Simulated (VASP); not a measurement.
**Adsorption sites of N on Ta(100)**

Which site of Ta(100) does N prefer, and what does it do to the work function?

Method: PBE; plane waves and PAW (Ta), in the first sound run; inputs show where later runs differ, in VASP 6.6.1.

### Step 1. The starting structure

Symmetry: Im-3m, No. 229, cubic system. The conventional cell has a = 3.310 Å, b = 3.310 Å, c = 3.310 Å, α = 90.00°, β = 90.00°, γ = 90.00°. Nearest to Ta lie 8 Ta at 2.87 Å.

Structure file:

```xyz
1
Lattice="-1.6550 1.6550 1.6550 1.6550 -1.6550 1.6550 1.6550 1.6550 -1.6550" Properties=species:S:1:pos:R:3 pbc="T T T"
Ta    0.0000    0.0000    0.0000
```

### Step 2. The bulk reference, job relaxation, k-mesh 16×16×16

The bulk crystal is relaxed first, so that the slabs are cut at this functional's lattice.

Contents of INCAR:

```
SYSTEM = Ta
PREC = Accurate
ENCUT = 570
EDIFF = 1E-06
NELM = 120
ISMEAR = 1
SIGMA = 0.15
LREAL = .FALSE.
ALGO = Normal
GGA = PE
NBANDS = 8
LASPH = .TRUE.
LORBIT = 11
LWAVE = .FALSE.
LCHARG = .FALSE.
KPAR = 4
IBRION = 2
NSW = 30
ISIF = 3
EDIFFG = -0.01
POTIM = 0.4
```

Contents of POSCAR:

```
Ta
1.0
   -1.6550000000      1.6550000000      1.6550000000
    1.6550000000     -1.6550000000      1.6550000000
    1.6550000000      1.6550000000     -1.6550000000
Ta
1
Direct
    0.0000000000      0.0000000000      0.0000000000
```

Contents of KPOINTS:

```
Automatic mesh
0
Gamma
16 16 16
0 0 0
```

The projector-augmented-wave data sets are Ta (PBE family, release 64).

On the command line:

```sh
$ mpirun -np 4 vasp_std
```

The program printed:

```text
[banner, memory and clock lines left out]
running    4 mpi-ranks, on    1 nodes
 distrk:  each k-point on    1 cores,    4 groups
 distr:  one band on    1 cores,    1 groups

 POSCAR found type information on POSCAR Ta
 POSCAR found :  1 types and       1 ions
 LDA part: xc-table for (Slater+PW92), standard interpolation
 POSCAR, INCAR and KPOINTS ok, starting setup
 FFT: planning ... GRIDC
 FFT: planning ... GRID_SOFT
 FFT: planning ... GRID
 WAVECAR not read
 entering main loop
       N       E                     dE             d eps       ncg     rms          rms(c)
DAV:   1    -0.106785779892E+01   -0.10679E+01   -0.20733E+03  2368   0.492E+02
DAV:   2    -0.122965371847E+02   -0.11229E+02   -0.10848E+02  3480   0.680E+01
DAV:   3    -0.123555886863E+02   -0.59052E-01   -0.59028E-01  2584   0.633E+00
DAV:   4    -0.123556310261E+02   -0.42340E-04   -0.42340E-04  3560   0.138E-01
DAV:   5    -0.123556310483E+02   -0.22127E-07   -0.22031E-07  2744   0.198E-03    0.132E+01
DAV:   6    -0.120161984546E+02    0.33943E+00   -0.20926E-01  3080   0.261E+00    0.657E+00
DAV:   7    -0.118604417767E+02    0.15576E+00   -0.30660E-01  2984   0.305E+00    0.465E-01
DAV:   8    -0.118597757376E+02    0.66604E-03   -0.10736E-03  3120   0.271E-01    0.112E-01
DAV:   9    -0.118595487716E+02    0.22697E-03   -0.34786E-04  3120   0.968E-02    0.262E-02
DAV:  10    -0.118595446975E+02    0.40742E-05   -0.15263E-05  3232   0.246E-02    0.177E-02
DAV:  11    -0.118595434497E+02    0.12478E-05   -0.64842E-07  2192   0.509E-03    0.390E-04
DAV:  12    -0.118595433963E+02    0.53333E-07   -0.80035E-09  1776   0.617E-04
   1 F= -.11859543E+02 E0= -.11859136E+02  d E =-.118595E+02
 curvature:   0.00 expect dE= 0.000E+00 dE for cont linesearch  0.000E+00
 trial: gam= 0.00000 g(F)=  0.467E-65 g(S)=  0.267E-06 ort = 0.000E+00 (trialstep = 0.100E+01)
 search vector abs. value=  0.267E-06
 reached required accuracy - stopping structural energy minimisation
```

Run time: 9.8 s. Hardware: 4 MPI ranks of AMD EPYC 7R43, shared host; peak memory 0.51 GiB.

Lines that name or quote the potential files are left out of all logs, and their timing lines are given in words.

OUTCAR, selected parts (step 2):

```text
ion  position               nearest neighbor table
   1  0.000  0.000  0.000-

  LATTYP: Found a body centered cubic cell.
 ALAT       =     3.3100000000

 Subroutine GETGRP returns: Found 48 space group operations
 (whereof 48 operations were pure point group operations)

The static configuration has the point symmetry O_h .

 Found    145 irreducible k-points:

   k-points           NKPTS =    145   k-points in BZ     NKDIM =    145   number of bands    NBANDS=      8

   dimension x,y,z NGX =    24 NGY =   24 NGZ =   24
   dimension x,y,z NGXF=    48 NGYF=   48 NGZF=   48

   ENCUT  =  570.0 eV  41.89 Ry    6.47 a.u.   5.58  5.58  5.58*2*pi/ulx,y,z

   NELECT =       5.0000    total number of electrons

 k-points in reciprocal lattice and weights: Automatic mesh
   0.00000000  0.00000000  0.00000000       0.000
   0.06250000  0.00000000  0.00000000       0.003
   0.12500000  0.00000000  0.00000000       0.003
   0.18750000  0.00000000  0.00000000       0.003
   0.25000000  0.00000000  0.00000000       0.003
   0.31250000  0.00000000  0.00000000       0.003
   0.37500000  0.00000000  0.00000000       0.003
   0.43750000  0.00000000  0.00000000       0.003
   0.50000000  0.00000000  0.00000000       0.001
[...]
0.50000000  0.50000000  0.43750000       0.003
   0.50000000  0.50000000  0.50000000       0.000

 average (electrostatic) potential at core
       1 -35.0410

 E-fermi :   5.6775

 k-point     1 :       0.0000    0.0000    0.0000
  band No.  band energies     occupation
      1      -2.1787      2.00000
      2       6.4299     -0.00000
      3       6.4299     -0.00000
      4       6.4299     -0.00000
      5       9.6752      0.00000
      6       9.6752      0.00000
    ...

 k-point     2 :       0.0625    0.0000    0.0000
  band No.  band energies     occupation
      1      -2.0091      2.00000
      2       6.3172     -0.00000
      3       6.3971     -0.00000
      4       6.5991     -0.00000
      5       9.4930      0.00000
      6       9.6755      0.00000
    ...

 k-point     3 :       0.1250    0.0000    0.0000
  band No.  band energies     occupation
      1      -1.5205      2.00000
      2       6.0134     -0.00685
      3       6.2519     -0.00000
      4       7.1004     -0.00000
      5       9.1478      0.00000
      6       9.6883      0.00000
    ...

  Total       -0.0015178     -0.0015178     -0.0015178      0.0000000      0.0000000     -0.0000000
  in kB       -0.1341091     -0.1341091     -0.1341091      0.0000000      0.0000000     -0.0000000
  external PRESSURE =      -0.1341091 kB  Pullay stress =       0.0000000 kB

  energy-cutoff  :      570.00
  volume of cell :       18.13
      direct lattice vectors                 reciprocal lattice vectors
    -1.655000000  1.655000000  1.655000000     0.000000000  0.302114804  0.302114804
     1.655000000 -1.655000000  1.655000000     0.302114804  0.000000000  0.302114804
     1.655000000  1.655000000 -1.655000000     0.302114804  0.302114804  0.000000000

 POSITION                                       TOTAL-FORCE (eV/Angst)
 -----------------------------------------------------------------------------------
      0.00000      0.00000      0.00000         0.000000      0.000000      0.000000
 -----------------------------------------------------------------------------------
    total drift:                               -0.000000      0.000000      0.000000

  FREE ENERGIE OF THE ION-ELECTRON SYSTEM (eV)
  ---------------------------------------------------
  free  energy   TOTEN  =       -11.8595433963 eV

  energy  without entropy=      -11.8583204043  energy(sigma->0) =      -11.85913573

 reached required accuracy - stopping structural energy minimisation

 total charge
# of ion       s       p       d       tot
------------------------------------------
    1        0.710   0.708   3.324   4.742

[... 3 further parts left out ...]
```

This run has no spin polarisation. Its electron count is odd, so without a moment it is a metal by construction. The data set Ta keeps the semicore shell frozen, which is cheaper and a little less accurate. The run keeps the 48 symmetry operations of its start, so it cannot find a distortion of lower symmetry.

Little changed from the start: no atom moved by 0.005 Å and no cell edge by 0.1 %.

This step gave:

```yaml
electronic_cycles: 12
electrons: 5
free_energy_toten: -11.86 eV
energy_at_zero_smearing: -11.86 eV
fermi_energy: 5.678 eV
metallic: yes
```

The start already met the threshold, so nothing moved.

Energy at zero smearing: -11.85914 eV.

### Step 3. The bulk reference, job self-consistent run, k-mesh 20×20×20

Contents of INCAR:

```
SYSTEM = Ta
PREC = Normal
ENCUT = 440
EDIFF = 1E-06
NELM = 120
ISMEAR = 1
SIGMA = 0.15
LREAL = .FALSE.
ALGO = Fast
GGA = PE
NBANDS = 8
LASPH = .TRUE.
LORBIT = 11
LWAVE = .FALSE.
LCHARG = .FALSE.
KPAR = 4
```

POSCAR is that of step 2.

Contents of KPOINTS:

```
Automatic mesh
0
Gamma
20 20 20
0 0 0
```

On the command line:

```sh
$ mpirun -np 4 vasp_std
```

The program printed:

```text
[... set-up lines as in an earlier step ...]
 entering main loop
       N       E                     dE             d eps       ncg     rms          rms(c)
DAV:   1    -0.381394175661E+01   -0.38139E+01   -0.17335E+03  4184   0.390E+02
DAV:   2    -0.123115779882E+02   -0.84976E+01   -0.81085E+01  6040   0.577E+01
DAV:   3    -0.123530761984E+02   -0.41498E-01   -0.41113E-01  4592   0.530E+00
DAV:   4    -0.123531022317E+02   -0.26033E-04   -0.26033E-04  6456   0.106E-01
[...]
RMM:  11    -0.118631900586E+02    0.28425E-05   -0.10116E-04  5004   0.585E-02    0.155E-02
RMM:  12    -0.118631930319E+02   -0.29733E-05   -0.27727E-05  5078   0.201E-02    0.229E-02
RMM:  13    -0.118631933913E+02   -0.35939E-06   -0.43190E-06  4322   0.918E-03
   1 F= -.11863193E+02 E0= -.11863301E+02  d E =0.323198E-03
```

Elapsed: 6.8 s, on 4 MPI ranks; peak memory 0.39 GiB; 25 s of CPU time.

From OUTCAR (step 3):

```text
  Total       -0.0182240     -0.0182240     -0.0182240      0.0000000     -0.0000000     -0.0000000
  in kB       -1.6102794     -1.6102794     -1.6102794      0.0000000     -0.0000000     -0.0000000
  external PRESSURE =      -1.6102794 kB  Pullay stress =       0.0000000 kB

 POSITION                                       TOTAL-FORCE (eV/Angst)
 -----------------------------------------------------------------------------------
      0.00000      0.00000      0.00000        -0.000000      0.000000      0.000000
 -----------------------------------------------------------------------------------
    total drift:                                0.000000      0.000000      0.000000

  FREE ENERGIE OF THE ION-ELECTRON SYSTEM (eV)
  ---------------------------------------------------
  free  energy   TOTEN  =       -11.8631933913 eV

  energy  without entropy=      -11.8635165896  energy(sigma->0) =      -11.86330112

[... 3 further parts left out ...]
[key lines of the parts left out:]
E-fermi :   5.6752
```

This step gave:

```yaml
electronic_cycles: 13
fermi_energy: 5.675 eV
```

Energy at zero smearing: -11.86330 eV.

The run ends at a pressure of -0.16 GPa.

[end of part 1 of 6]

[Lines on the potential files, build, host, timing and source positions are cut from VASP's logs without a mark.]

[Logs are printed without paths, hosts, clocks, repeated set-up lines and the standing remarks that a program may print on its own settings, such as how far it seeks lower states.]

[Hosts, paths, dates, database ids (printed as entryN), source tags and the programs' standing remarks are cut or masked in the printed files.]

[Runs that stopped without an error message from VASP are left out.]

[In band tables of VASP the shares of atoms and orbitals are scaled to a sum of 1 inside the atoms' spheres.]
